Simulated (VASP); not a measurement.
# Fe in VASP: further runs, part 2 of 2

VASP 6.6.1. Earlier steps stand in the parts before.

## 4. Single point, PBE, collinear spin, ferromagnetic start

File INCAR:

```
SYSTEM = Fe
PREC = Accurate ; ENCUT = 520
EDIFF = 1E-7 ; ISMEAR = -1
SIGMA = 0.05 ; LREAL = .False.
LASPH = .True. ; NELM = 150
ALGO = Normal ; ISIF = 2
LWAVE = .False. ; LCHARG = .True.
ISPIN = 2 ; MAGMOM = 2.8
LORBIT = 11 ; LMAXMIX = 4
GGA = PE ; LELF = .True.
LVHAR = .True. ; NBANDS = 14
```

File KPOINTS:

```
regular mesh
0
Gamma
  9 9 1
  0 0 0
```

File POSCAR:

```
Fe
1.0
    2.9782946000      0.0000000000      0.0000000000
   -1.4891473000      2.5792789600      0.0000000000
    0.0000000000      0.0000000000     14.0000000000
Fe
1
Direct
    0.0000000000      0.0000000000      0.5000000000
```

Potentials or basis: VASP PAW PBE potentials, release 64 (Fe).

Launch:

```
cat potpaw_PBE.64/Fe/POTCAR > POTCAR
mpirun -np 1 vasp_std > vasp.out
```

OUTCAR:

```text
SYSTEM = Fe
   PREC = Accurate
   ENCUT = 520
   EDIFF = 1E-7
   ISMEAR = -1
   LREAL = .False.
   LASPH = .True.
   NELM = 150
   ISIF = 2
   ISPIN = 2
   LORBIT = 11
   GGA = PE

 ion  position               nearest neighbor table
   1  0.000  0.000  0.500-

  LATTYP: Found a hexagonal cell.
 ALAT       =     2.9782946000
 C/A-ratio  =     4.7006766893

  Lattice vectors:

 A1 = (   2.9782946000,   0.0000000000,   0.0000000000)
 A2 = (  -1.4891473000,   2.5792789600,   0.0000000000)
 A3 = (   0.0000000000,   0.0000000000,  14.0000000000)

Analysis of symmetry for initial positions (statically):
=====================================================================
 Subroutine PRICEL returns:
 Original cell was already a primitive cell.

 Routine SETGRP: Setting up the symmetry group for a
 hexagonal supercell.

 Subroutine GETGRP returns: Found 24 space group operations
 (whereof 24 operations were pure point group operations)
 out of a pool of 24 trial point group operations.

The static configuration has the point symmetry D_6h.

Analysis of symmetry for dynamics (positions and initial velocities):
=====================================================================
 Subroutine PRICEL returns:
 Original cell was already a primitive cell.

 Routine SETGRP: Setting up the symmetry group for a
 hexagonal supercell.

 Subroutine GETGRP returns: Found 24 space group operations
 (whereof 24 operations were pure point group operations)
 out of a pool of 24 trial point group operations.

The dynamic configuration has the point symmetry D_6h.

Analysis of structural, dynamic, and magnetic symmetry:
=====================================================================
 Subroutine PRICEL returns:
 Original cell was already a primitive cell.

 Routine SETGRP: Setting up the symmetry group for a
 hexagonal supercell.

 Subroutine GETGRP returns: Found 24 space group operations
 (whereof 24 operations were pure point group operations)
 out of a pool of 24 trial point group operations.

The overall configuration has the point symmetry D_6h.

 Subroutine INISYM returns: Found 24 space group operations
 (whereof 24 operations are pure point group operations),
 and found     1 'primitive' translations

----------------------------------------------------------------------------------------

                                     Primitive cell

  volume of cell :     107.5459

  direct lattice vectors                    reciprocal lattice vectors
     2.978294600  0.000000000  0.000000000     0.335762621  0.193852626  0.000000000
    -1.489147300  2.579278960  0.000000000     0.000000000  0.387705252  0.000000000
     0.000000000  0.000000000 14.000000000     0.000000000  0.000000000  0.071428571

  length of vectors
     2.978294600  2.978294753 14.000000000     0.387705272  0.387705252  0.071428571

  position of ions in fractional coordinates (direct lattice)
     0.000000000  0.000000000  0.500000000

  ion indices of the primitive-cell ions
   primitive index   ion index
                 1           1

----------------------------------------------------------------------------------------

 KPOINTS: regular mesh

Automatic generation of k-mesh.
 Grid dimensions read from file:
[... 62 lines left out ...]
   PSTRESS=    0.0 pullay stress
   NELECT =       8.0000    total number of electrons
   NUPDOWN=      -1.0000    fix difference up-down
   EMIN   =  10.00;   EMAX   =-10.00  energy-range for DOS
   EFERMI =   0.00;   METHOD = LEGACY
   ISMEAR =    -1;   SIGMA  =   0.05  broadening in eV -4-tet -1-fermi 0-gaus
   EFERMI_NEDOS =   21; number of points for ismear=-14 and -15
   IALGO  =     38    algorithm
   IMIX   =      4    mixing-type and parameters
     AMIX     =   0.40;   BMIX     =  1.00
     AMIX_MAG =   1.60;   BMIX_MAG =  1.00
  volume/ion in A,a.u.               =     107.55       725.76
  Fermi-wavevector in a.u.,A,eV,Ry     =   0.688505  1.301085  6.449686  0.474039
  Thomas-Fermi vector in A             =   1.769324
   LORBIT       =     11    0 simple, 1 ext, 2 COOP (PROOUT), +10 PAW based schemes
   GGA     = PE    functional components
   LHFCALC =     F    Hartree Fock is set to
   AEXX    =    0.0000 exact exchange contribution
   IVDW    =     0    specifies the selected vdW correction
   LEPSILON=     F    determine dielectric tensor
   LRPA    =     F    only Hartree local field effects (RPA)
 spin polarized calculation
  energy-cutoff  :      520.00
  volume of cell :      107.55
 maximum number of plane-waves:      2945
 NGX is ok and might be reduce to    24
   NGX = 11   NGY = 11   NGZ = 53

 number of electron       7.9999997 magnetization       3.3551802

 Free energy of the ion-electron system (eV)
  ---------------------------------------------------
  ext. energy  EPLUGINS =         0.00000000
  ---------------------------------------------------
  free energy    TOTEN  =        -5.76031888 eV

  energy without entropy =       -5.73823827  energy(sigma->0) =       -5.74927857

 E-fermi :  -2.7992     XC(G=0):  -2.9292

 val. band max:       -2.8013773132   @ k =   0.3333   0.2222   0.0000
 cond. band min:      -2.7839497184   @ k =   0.2222   0.0000   0.0000
 fundamental gap:      0.0174275949
 Fermi energy:        -2.7991555691

 spin component 1

 k-point     1 :       0.0000    0.0000    0.0000
  band No.  band energies     occupation
      1      -7.6237      1.00000
      2      -5.9489      1.00000
      3      -5.4482      1.00000
      4      -5.4482      1.00000
      5      -5.0685      1.00000
      6      -5.0685      1.00000
      7      -2.3591      0.00015
      8       0.8207      0.00000
      9       1.9503      0.00000
     10       2.4137      0.00000
     11       5.4477      0.00000
     12       5.9945      0.00000
     13      10.7015      0.00000
     14      11.1880      0.00000
[... 172 lines left out ...]
  band No.  band energies     occupation
      1      -5.7161      1.00000
      2      -5.6194      1.00000
      3      -5.6194      1.00000
      4      -5.5156      1.00000
      5      -5.5156      1.00000
      6       1.1846      0.00000
      7       1.1846      0.00000
      8       1.3551      0.00000
      9       4.3572      0.00000
     10       6.4851      0.00000
     11       6.4851      0.00000
     12       8.2188      0.00000
     13       8.2188      0.00000
     14       8.3840      0.00000
 Fermi energy:        -2.7991555691

 spin component 2

 k-point     1 :       0.0000    0.0000    0.0000
  band No.  band energies     occupation
      1      -6.9420      1.00000
      2      -2.6540      0.05202
      3      -2.4705      0.00140
      4      -2.4705      0.00140
      5      -2.0746      0.00000
      6      -2.0746      0.00000
      7      -2.0219      0.00000
      8       0.9145      0.00000
      9       1.9532      0.00000
     10       2.5783      0.00000
     11       5.5014      0.00000
     12       6.1960      0.00000
     13      10.7580      0.00000
     14      11.3985      0.00000
[... 173 lines left out ...]
      1      -3.0194      0.98793
      2      -3.0194      0.98793
      3      -2.9043      0.89112
      4      -2.9043      0.89112
      5      -1.8861      0.00000
      6       2.1545      0.00000
      7       2.1545      0.00000
      8       2.6158      0.00000
      9       5.3692      0.00000
     10       6.6748      0.00000
     11       6.6748      0.00000
     12       8.2047      0.00000
     13       8.2048      0.00000
     14       8.4558      0.00000

------------------------ aborting loop because EDIFF is reached ----------------------------------------

  FORCE on cell =-STRESS in cart. coord.  units (eV):
  Direction    XX          YY          ZZ          XY          YZ          ZX
  --------------------------------------------------------------------------------------
  -------------------------------------------------------------------------------------
  Total       -3.2983119     -3.2983124      0.0004841      0.0000000      0.0000000     -0.0000000
  in kB      -49.1369624    -49.1369691      0.0072125      0.0000000      0.0000000     -0.0000000
  external PRESSURE =     -32.7555730 kB  Pullay stress =       0.0000000 kB

 VOLUME and BASIS-vectors are now :
 -----------------------------------------------------------------------------
  energy-cutoff  :      520.00
  volume of cell :      107.55
      direct lattice vectors                 reciprocal lattice vectors
     2.978294600  0.000000000  0.000000000     0.335762621  0.193852626  0.000000000
    -1.489147300  2.579278960  0.000000000     0.000000000  0.387705252  0.000000000
     0.000000000  0.000000000 14.000000000     0.000000000  0.000000000  0.071428571

 POSITION                                       TOTAL-FORCE (eV/Angst)
 -----------------------------------------------------------------------------------
      0.00000      0.00000      7.00000        -0.000000      0.000000      0.000000
 -----------------------------------------------------------------------------------
    total drift:                                0.000000      0.000000      0.000000

  FREE ENERGIE OF THE ION-ELECTRON SYSTEM (eV)
  ---------------------------------------------------
  free  energy   TOTEN  =        -5.7603188787 eV

  energy  without entropy=       -5.7382382684  energy(sigma->0) =       -5.74927857

 total charge

# of ion       s       p       d       tot
------------------------------------------
    1        0.400   0.151   6.006   6.556

 magnetization (x)

# of ion       s       p       d       tot
------------------------------------------
    1        0.036   0.006   3.214   3.256
```

OSZICAR:

```text
N       E                     dE             d eps       ncg     rms          rms(c)
DAV:   1     0.328147455130E+02    0.32815E+02   -0.24975E+03   672   0.395E+02
DAV:   2    -0.510719339764E+01   -0.37922E+02   -0.33256E+02   738   0.889E+01
[... 18 lines left out ...]
DAV:  21    -0.576030344846E+01   -0.25253E-04   -0.51856E-07   732   0.486E-03    0.103E-03
DAV:  22    -0.576031270590E+01   -0.92574E-05   -0.18249E-07   720   0.196E-03    0.516E-04
DAV:  23    -0.576031833768E+01   -0.56318E-05   -0.61425E-07   732   0.207E-03    0.257E-04
DAV:  24    -0.576031867585E+01   -0.33817E-06   -0.24346E-08   708   0.105E-03    0.179E-04
DAV:  25    -0.576031879788E+01   -0.12203E-06   -0.12821E-08   754   0.816E-04    0.886E-05
DAV:  26    -0.576031887869E+01   -0.80811E-07   -0.61283E-09   716   0.556E-04
   1 F= -.57603189E+01 E0= -.57492786E+01  d E =-.220806E-01  mag=     3.3552
```

stdout:

```text
POSCAR found type information on POSCAR Fe
 POSCAR found :  1 types and       1 ions
 scaLAPACK will be used
 LDA part: xc-table for (Slater+PW92), standard interpolation
 POSCAR, INCAR and KPOINTS ok, starting setup
 FFT: planning ... GRIDC
 FFT: planning ... GRID_SOFT
 FFT: planning ... GRID
 WAVECAR not read
 entering main loop
```

Wall time 2 min (1 thread of AMD EPYC 7R43 (Zen 3), shared host); peak memory 0.24 GiB.

Results:

| Item | Value |
| --- | --- |
| Free energy | -5.7603 eV |
| Net moment | 3.36 μB per cell |
| Site moments | Fe +3.26 μB |
| Valence electrons inside the program's atomic spheres | Fe 6.56 |

Caveat: there is no dipole correction, which matters where the two faces differ.

## 5. Overview

| spin | cell | gap on the mesh (eV) | moment (μB) |
| --- | --- | --- | --- |
| off | a = 2.978, b = 2.978, c = 14.000 Å, angles 90.0, 90.0, 120.0°, 1 atom | none | - |
| collinear, ferromagnetic start | a = 2.804, b = 2.804, c = 14.000 Å, angles 90.0, 90.0, 120.0°, 1 atom | none | 2.92 |
| collinear, ferromagnetic start | a = 2.978, b = 2.978, c = 14.000 Å, angles 90.0, 90.0, 120.0°, 1 atom | none | 3.36 |

Alike in all rows: task single point; level PBE; potentials or basis VASP PAW PBE potentials, release 64 (Fe); k mesh 9 × 9 × 1; cutoff (eV) 520; smearing fermi-dirac 0.05 eV.

Caveats: there is no dipole correction, which matters where the two faces differ.

Absolute energies hang on the potentials; compare differences alone.

The gap in the log of VASP goes by the Fermi energy; the results here count the filled bands.